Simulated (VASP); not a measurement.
# CaTiSe3 (R-3c) in VASP: single point with PBEsol

Aim: the single point of CaTiSe3 with PBEsol.

All numbers are computed with VASP 6.6.1; they aren't measurements. Logs are shortened: lines on timing, memory, paths and dates and some standing lists are left out, and cuts for length are marked.

## (1) The cell of the first run

The structure is trigonal, space group R-3c (No. 167). Conventional cell: a = 6.959 Å, b = 6.959 Å, c = 17.045 Å, α = 90.00°, β = 90.00°, γ = 120.00°. Ca (site symmetry 32) has 12 Se at 3.16 to 3.80 Å and 8 Ti at 4.26 Å within 4.3 Å. Within 3.3 Å of Ti (site symmetry -3) lie 6 Se at 2.48 Å. Se (site symmetry 2) has 2 Ti at 2.48 Å and 1 Ca at 3.16 Å within 3.3 Å.

## (2) Single point, PBEsol (atoms displaced along a vibrational mode)

INCAR reads:

```
SYSTEM = CaTiSe3
PREC = Accurate ; ENCUT = 520
EDIFF = 1E-6 ; ISMEAR = 1
SIGMA = 0.2 ; LREAL = .FALSE.
LASPH = .TRUE. ; NELM = 80
ALGO = Normal ; ISIF = 2
LWAVE = .FALSE. ; LCHARG = .FALSE.
GGA = PS ; NBANDS = 51
```

KPOINTS reads:

```
regular mesh
0
G
  8 8 8
  0 0 0
```

POSCAR reads:

```
CaTiSe3
1.0
    4.9205037157      4.9205037157      0.0000000000
    4.9205037157      0.0000000000      4.9205037157
    4.9205037157      0.0000000000     -4.9205037157
Ca Ti Se
2 2 6
Direct
    0.0000000000      0.0000000000      0.0000000000
    0.0000000000      0.5000000000      0.5000000000
    0.5000000000      0.2500000000      0.7500000000
    0.5000000000      0.7500000000      0.2500000000
    0.4540140231      0.0000000000      0.0000000000
    0.5459859769      0.5000000000      0.5000000000
    0.0000000000      0.5459859769      0.0000000000
    0.0000000000     -0.0459859769      0.5000000000
    0.4540140231      0.0459859769      0.5000000000
    0.5459859769      0.4540140231      0.0000000000
```

Potentials or basis: VASP PAW PBE potentials, release 64 (Ca_sv, Ti_sv, Se).

The run is started by

```sh
$ cat potpaw_PBE.64/Ca_sv/POTCAR potpaw_PBE.64/Ti_sv/POTCAR potpaw_PBE.64/Se/POTCAR > POTCAR
$ mpirun -np 1 vasp_std > vasp.out
```

OUTCAR:

```text
SYSTEM = CaTiSe3
   PREC = Accurate
   ENCUT = 520
   EDIFF = 1E-6
   ISMEAR = 1
   LREAL = .FALSE.
   LASPH = .TRUE.
   NELM = 80
   ISIF = 2
   GGA = PS

 ion  position               nearest neighbor table
   1  0.000  0.000  0.000-
   2  0.000  0.500  0.500-
   3  0.500  0.250  0.750-   9 2.48  10 2.48   8 2.48   5 2.48   6 2.48   7 2.48
   4  0.500  0.750  0.250-   5 2.48   6 2.48   7 2.48   8 2.48  10 2.48   9 2.48
   5  0.454  0.000  0.000-   3 2.48   4 2.48
   6  0.546  0.500  0.500-   3 2.48   4 2.48
   7  0.000  0.546  0.000-   3 2.48   4 2.48
   8  0.000  0.954  0.500-   4 2.48   3 2.48
   9  0.454  0.046  0.500-   3 2.48   4 2.48
  10  0.546  0.454  0.000-   3 2.48   4 2.48

  LATTYP: Found a face centered cubic cell.
 ALAT       =     9.8410074314

  Lattice vectors:

 A1 = (   4.9205037157,   4.9205037157,   0.0000000000)
 A2 = (   4.9205037157,   0.0000000000,  -4.9205037157)
 A3 = (   0.0000000000,   4.9205037157,  -4.9205037157)

Analysis of symmetry for initial positions (statically):
=====================================================================
 Subroutine PRICEL returns:
 Original cell was already a primitive cell.

 Routine SETGRP: Setting up the symmetry group for a
 face centered cubic supercell.

 Subroutine GETGRP returns: Found 12 space group operations
 (whereof  6 operations were pure point group operations)
 out of a pool of 48 trial point group operations.

The static configuration has the point symmetry D_3 .
 The point group associated with its full space group is D_3d.

Analysis of symmetry for dynamics (positions and initial velocities):
=====================================================================
 Subroutine PRICEL returns:
 Original cell was already a primitive cell.

 Routine SETGRP: Setting up the symmetry group for a
 face centered cubic supercell.

 Subroutine GETGRP returns: Found 12 space group operations
 (whereof  6 operations were pure point group operations)
 out of a pool of 48 trial point group operations.

The dynamic configuration has the point symmetry D_3 .
 The point group associated with its full space group is D_3d.

 Subroutine INISYM returns: Found 12 space group operations
[... 117 lines left out ...]
   IBRION =     -1    ionic relax: 0-MD 1-quasi-New 2-CG
   NFREE  =      0    steps in history (QN), initial steepest desc. (CG)
   ISIF   =      2    stress and relaxation
   ISYM   =      2    0-nonsym 1-usesym 2-fastsym
   POTIM  = 0.5000    time-step for ionic-motion
   TEBEG  =    0.0;   TEEND  =   0.0 temperature during run
   PSTRESS=    0.0 pullay stress
   NELECT =      80.0000    total number of electrons
   NUPDOWN=      -1.0000    fix difference up-down
   EMIN   =  10.00;   EMAX   =-10.00  energy-range for DOS
   EFERMI =   0.00;   METHOD = LEGACY
   ISMEAR =     1;   SIGMA  =   0.20  broadening in eV -4-tet -1-fermi 0-gaus
   EFERMI_NEDOS =   21; number of points for ismear=-14 and -15
   IALGO  =     38    algorithm
   IMIX   =      4    mixing-type and parameters
     AMIX     =   0.40;   BMIX     =  1.00
     AMIX_MAG =   1.60;   BMIX_MAG =  1.00
  volume/ion in A,a.u.               =      23.83       160.79
  Fermi-wavevector in a.u.,A,eV,Ry     =   1.137851  2.150226 17.615519  1.294704
  Thomas-Fermi vector in A             =   2.274555
   LORBIT       =      0    0 simple, 1 ext, 2 COOP (PROOUT), +10 PAW based schemes
   GGA     = PS    functional components
   LHFCALC =     F    Hartree Fock is set to
   AEXX    =    0.0000 exact exchange contribution
   IVDW    =     0    specifies the selected vdW correction
   LEPSILON=     F    determine dielectric tensor
   LRPA    =     F    only Hartree local field effects (RPA)
 non-spin polarized calculation
 Methfessel and Paxton  Order N= 1 SIGMA  =   0.20
  energy-cutoff  :      520.00
  volume of cell :      238.26
 maximum number of plane-waves:      6447
 NGX is ok and might be reduce to    54
   NGX = 25   NGY = 25   NGZ = 25

 number of electron      79.9999997 magnetization

 Free energy of the ion-electron system (eV)
  ---------------------------------------------------
  ext. energy  EPLUGINS =         0.00000000
  ---------------------------------------------------
  free energy    TOTEN  =       -56.31013750 eV

  energy without entropy =      -56.31646070  energy(sigma->0) =      -56.31224523

 E-fermi :   4.0852     XC(G=0):  -9.7037

 val. band max:        4.0576138681   @ k =   0.5000   0.0000   0.0000
 cond. band min:       4.1168726881   @ k =   0.1250   0.0000   0.0000
 fundamental gap:      0.0592588200
 Fermi energy:         4.0851813861

 k-point     1 :       0.0000    0.0000    0.0000
  band No.  band energies     occupation
      1     -53.3953      2.00000
      2     -53.3951      2.00000
      3     -37.3810      2.00000
      4     -37.3805      2.00000
      5     -29.7647      2.00000
      6     -29.7647      2.00000
[... 1285 lines left out ...]
     50       7.1696     -0.00000
     51       7.3162     -0.00000

 [... further k-points ...]

------------------------ aborting loop because EDIFF is reached ----------------------------------------

  FORCE on cell =-STRESS in cart. coord.  units (eV):
  Direction    XX          YY          ZZ          XY          YZ          ZX
  --------------------------------------------------------------------------------------
  -------------------------------------------------------------------------------------
  Total       -1.1036008     -1.1036008     -1.1036008      0.1534216     -0.1534216      0.1534216
  in kB       -7.4210250     -7.4210250     -7.4210250      1.0316640     -1.0316640      1.0316640
  external PRESSURE =      -7.4210250 kB  Pullay stress =       0.0000000 kB

 VOLUME and BASIS-vectors are now :
 -----------------------------------------------------------------------------
  energy-cutoff  :      520.00
  volume of cell :      238.26
      direct lattice vectors                 reciprocal lattice vectors
     4.920503716  4.920503716  0.000000000     0.000000000  0.203231225  0.000000000
     4.920503716  0.000000000  4.920503716     0.101615613 -0.101615613  0.101615613
     4.920503716  0.000000000 -4.920503716     0.101615613 -0.101615613 -0.101615613

 POSITION                                       TOTAL-FORCE (eV/Angst)
 -----------------------------------------------------------------------------------
      0.00000      0.00000      0.00000         0.000000     -0.000000     -0.000000
      4.92050      0.00000      0.00000         0.000000     -0.000000     -0.000000
      7.38076      2.46025     -2.46025         0.000000     -0.000000      0.000000
      7.38076      2.46025      2.46025         0.000000     -0.000000     -0.000000
      2.23398      2.23398      0.00000        -0.461264     -0.461264      0.000000
      7.60703      2.68653      0.00000         0.461264      0.461264      0.000000
      2.68653      0.00000      2.68653         0.461264     -0.000000      0.461264
      7.15448      0.00000      2.23398        -0.461264     -0.000000     -0.461264
      4.92050      2.23398     -2.23398         0.000000     -0.461264      0.461264
      4.92050      2.68653      2.23398        -0.000000      0.461264     -0.461264
 -----------------------------------------------------------------------------------
    total drift:                                0.000000      0.000000     -0.000000

  FREE ENERGIE OF THE ION-ELECTRON SYSTEM (eV)
  ---------------------------------------------------
  free  energy   TOTEN  =       -56.3101375011 eV

  energy  without entropy=      -56.3164606980  energy(sigma->0) =      -56.31224523
```

OSZICAR:

```text
N       E                     dE             d eps       ncg     rms          rms(c)
DAV:   1     0.840527514110E+03    0.84053E+03   -0.36838E+04  6638   0.152E+03
DAV:   2     0.515998443172E+02   -0.78893E+03   -0.76213E+03  6912   0.430E+02
DAV:   3    -0.545961813198E+02   -0.10620E+03   -0.10273E+03 10147   0.133E+02
DAV:   4    -0.631990997898E+02   -0.86029E+01   -0.85663E+01 10084   0.346E+01
DAV:   5    -0.637844373385E+02   -0.58534E+00   -0.58479E+00 10092   0.774E+00    0.197E+01
DAV:   6    -0.594030027938E+02    0.43814E+01   -0.49832E+01  9579   0.379E+01    0.196E+01
DAV:   7    -0.576004850198E+02    0.18025E+01   -0.38641E+01  9162   0.359E+01    0.924E+00
DAV:   8    -0.563191842915E+02    0.12813E+01   -0.35915E+00  8740   0.114E+01    0.227E+00
DAV:   9    -0.563843365619E+02   -0.65152E-01   -0.84684E-01  9764   0.423E+00    0.276E+00
DAV:  10    -0.563272829474E+02    0.57054E-01   -0.40063E-01  9235   0.430E+00    0.934E-01
DAV:  11    -0.563097556012E+02    0.17527E-01   -0.38437E-02  8684   0.136E+00    0.118E-01
DAV:  12    -0.563100964053E+02   -0.34080E-03   -0.24977E-03  9182   0.229E-01    0.425E-02
DAV:  13    -0.563101336703E+02   -0.37265E-04   -0.17862E-04 10684   0.564E-02    0.119E-02
DAV:  14    -0.563101373082E+02   -0.36378E-05   -0.14269E-05  9041   0.198E-02    0.593E-03
DAV:  15    -0.563101375011E+02   -0.19297E-06   -0.22332E-06  6316   0.119E-02
   1 F= -.56310138E+02 E0= -.56312245E+02  d E =0.632320E-02
```

stdout:

```text
POSCAR found type information on POSCAR CaTiSe
 POSCAR found :  3 types and      10 ions
 scaLAPACK will be used
 -----------------------------------------------------------------------------
|                                                                             |
|                                                                             |
|     You enforced a specific xc type in the INCAR file but a different       |
|     I HOPE YOU KNOW WHAT YOU ARE DOING!                                     |
|                                                                             |
 -----------------------------------------------------------------------------

 LDA part: xc-table for (Slater+PW92), standard interpolation
 POSCAR, INCAR and KPOINTS ok, starting setup
 FFT: planning ... GRIDC
 FFT: planning ... GRID_SOFT
 FFT: planning ... GRID
 WAVECAR not read
 entering main loop
```

Wall time 17 min (1 thread of Intel Xeon Platinum 8488C (Sapphire Rapids), shared host); peak memory 0.86 GiB.

What came out:

- Free energy: -56.3101 eV
- Pressure: -0.7 GPa
- Largest force: 0.652 eV/Å
- Band gap on the k mesh: zero (bands 40 and 41 overlap by 0.01 eV)

Forces in eV/Å, atoms in the order of the input:
```
Ca   0.000  0.000  0.000
Ca   0.000  0.000  0.000
Ti   0.000  0.000  0.000
Ti   0.000  0.000  0.000
Se  -0.461 -0.461  0.000
Se   0.461  0.461  0.000
Se   0.461  0.000  0.461
Se  -0.461  0.000 -0.461
Se   0.000 -0.461  0.461
Se   0.000  0.461 -0.461
```

Caveat: the cell differs from its parent crystal (atoms displaced along a vibrational mode); the PAW data sets were made with another functional, which shifts forces and pressure a little.

The gap in the log of VASP goes by the Fermi energy; the results here count the filled bands.